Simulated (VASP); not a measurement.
Method: PBE GGA with D4 dispersion, VASP's PBE PAW potentials (set 64) (plane waves; VASP 6.6.1).

Input for VASP

File POSCAR:
```
HgS
1
    0.0000000000     2.9629795121     2.9629795121
    2.9629795121     0.0000000000     2.9629795121
    2.9629795121     2.9629795121     0.0000000000
Hg S
1 1
Direct
  0.0000000000   0.0000000000   0.0000000000
  0.2500000000   0.2500000000   0.2500000000
```

### KPOINTS
```
Automatic mesh
0
Gamma
12 12 12
0 0 0
```

INCAR:
```
! general
SYSTEM  = HgS
PREC    = Accurate
ENCUT   = 520
LREAL   = .False.
LASPH   = .True.

! electronic loop
EDIFF   = 1E-7
NELM    = 100
ALGO    = Normal
LMAXMIX = 6

! smearing
ISMEAR  = -5

! functional
GGA     = PE
IVDW    = 13

! ions
ISIF    = 2

! output
LWAVE   = .False.
LCHARG  = .True.
LORBIT  = 11
NEDOS   = 601
```

POTCAR, in this order: Hg S (PBE.64 set). Program: vasp_std.

The run wrote:

**OSZICAR**
```
       N       E                     dE             d eps       ncg     rms          rms(c)
DAV:   1     0.118101095703E+03    0.11810E+03   -0.88799E+03  1872   0.125E+03
DAV:   2     0.390061629558E+00   -0.11771E+03   -0.11191E+03  2082   0.288E+02
DAV:   3    -0.494754005390E+01   -0.53376E+01   -0.53088E+01  2267   0.632E+01
DAV:   4    -0.499141793683E+01   -0.43878E-01   -0.43862E-01  2087   0.596E+00
DAV:   5    -0.499206695435E+01   -0.64902E-03   -0.64901E-03  2277   0.719E-01    0.101E+01
DAV:   6    -0.455106136831E+01    0.44101E+00   -0.93337E-01  2803   0.150E+01    0.771E+00
DAV:   7    -0.454481712955E+01    0.62442E-02   -0.18506E-01  1922   0.355E+00    0.357E+00
DAV:   8    -0.454295990481E+01    0.18572E-02   -0.21156E-02  2067   0.216E+00    0.294E-01
DAV:   9    -0.454256886628E+01    0.39104E-03   -0.34029E-03  2187   0.998E-01    0.103E-01
DAV:  10    -0.454258297813E+01   -0.14112E-04   -0.29820E-04  2022   0.234E-01    0.710E-02
DAV:  11    -0.454258702272E+01   -0.40446E-05   -0.25691E-05  2147   0.421E-02    0.773E-02
DAV:  12    -0.454259026497E+01   -0.32423E-05   -0.21824E-06  2152   0.109E-02    0.879E-02
DAV:  13    -0.454267602021E+01   -0.85755E-04   -0.24210E-04  1892   0.949E-02    0.298E-01
DAV:  14    -0.454262871292E+01    0.47307E-04   -0.36154E-05  1927   0.551E-02    0.167E-01
DAV:  15    -0.454261035375E+01    0.18359E-04   -0.34749E-05  1897   0.365E-02    0.455E-02
DAV:  16    -0.454260832440E+01    0.20294E-05   -0.42862E-06  2157   0.138E-02    0.564E-03
DAV:  17    -0.454260818732E+01    0.13708E-06   -0.50622E-07  1937   0.531E-03    0.938E-03
DAV:  18    -0.454260820496E+01   -0.17641E-07   -0.39165E-08  1319   0.224E-03
   1 F= -.51809751E+01 E0= -.51809751E+01  d E =0.000000E+00
```

### OUTCAR
```
------------------------ aborting loop because EDIFF is reached ----------------------------------------
  Edisp (eV):   -0.63837
  FORCE on cell =-STRESS in cart. coord.  units (eV):
  Direction    XX          YY          ZZ          XY          YZ          ZX
  --------------------------------------------------------------------------------------
  Total      -0.01505    -0.01505    -0.01505     0.00000     0.00000    -0.00000
  in kB      -0.46353    -0.46353    -0.46353     0.00000     0.00000    -0.00000
  external pressure =       -0.46 kB  Pullay stress =        0.00 kB
  volume of cell :       52.03
      direct lattice vectors                 reciprocal lattice vectors
     0.000000000  2.962979512  2.962979512    -0.168749057  0.168749057  0.168749057
     2.962979512  0.000000000  2.962979512     0.168749057 -0.168749057  0.168749057
     2.962979512  2.962979512  0.000000000     0.168749057  0.168749057 -0.168749057
  FREE ENERGIE OF THE ION-ELECTRON SYSTEM (eV)
  ---------------------------------------------------
  free  energy   TOTEN  =        -5.1809750698 eV

  energy  without entropy=       -5.1809750698  energy(sigma->0) =       -5.18097507

 total charge

# of ion       s       p       d       tot
------------------------------------------
    1        0.673   0.396   9.404  10.473
    2        1.344   2.311   0.000   3.655
--------------------------------------------------
tot          2.017   2.707   9.404  14.128
```
(Selected blocks of OUTCAR.)

OUTCAR:
```
 val. band max:        1.7533612235   @ k =   0.0000   0.0000   0.0000

 cond. band min:       1.7533613410   @ k =   0.0000   0.0000   0.0000


 Fermi energy:         1.7536898910

 k-point     1 :       0.0000    0.0000    0.0000
  band No.  band energies     occupation
      1     -11.2489      2.00000
      2      -5.1158      2.00000
      3      -5.1158      2.00000
      4      -5.1158      2.00000
      5      -4.2792      2.00000
      6      -4.2792      2.00000
      7       1.2599      2.00000
      8       1.7534      2.00000
      9       1.7534      2.00000
     10       1.7534      0.00000
     11       7.8356      0.00000
     12       7.8356      0.00000
     13       7.8356      0.00000

 k-point     2 :       0.0833    0.0000    0.0000
  band No.  band energies     occupation
      1     -11.2170      2.00000
      2      -5.1045      2.00000
      3      -5.0999      2.00000
      4      -5.0999      2.00000
      5      -4.2806      2.00000
      6      -4.2806      2.00000
      7       0.6765      2.00000
      8       1.6881      2.00000
      9       1.6881      2.00000
     10       2.2370     -0.00000
     11       7.6120      0.00000
     12       7.9288      0.00000
     13       7.9288      0.00000

 k-point     3 :       0.1667    0.0000    0.0000
  band No.  band energies     occupation
      1     -11.1287      2.00000
      2      -5.0579      2.00000
      3      -5.0579      2.00000
      4      -5.0567      2.00000
      5      -4.2812      2.00000
      6      -4.2812      2.00000
      7      -0.1863      2.00000
      8       1.5147      2.00000
      9       1.5147      2.00000
     10       2.7769      0.00000
     11       7.3266      0.00000
     12       8.1571      0.00000
     13       8.1571      0.00000

 k-point     4 :       0.2500    0.0000    0.0000
  band No.  band energies     occupation
      1     -11.0054      2.00000
      2      -5.0053      2.00000
      3      -5.0053      2.00000
...
```

For a metal the tetrahedron method with Blöchl corrections gives inexact stress and forces. Unless said otherwise, spin-orbit coupling is left out, though it shifts the bands of the heavy elements here.

The compound is HgS in the zinc blende structure, metacinnabar; cinnabar is the stable form. It was relaxed first.
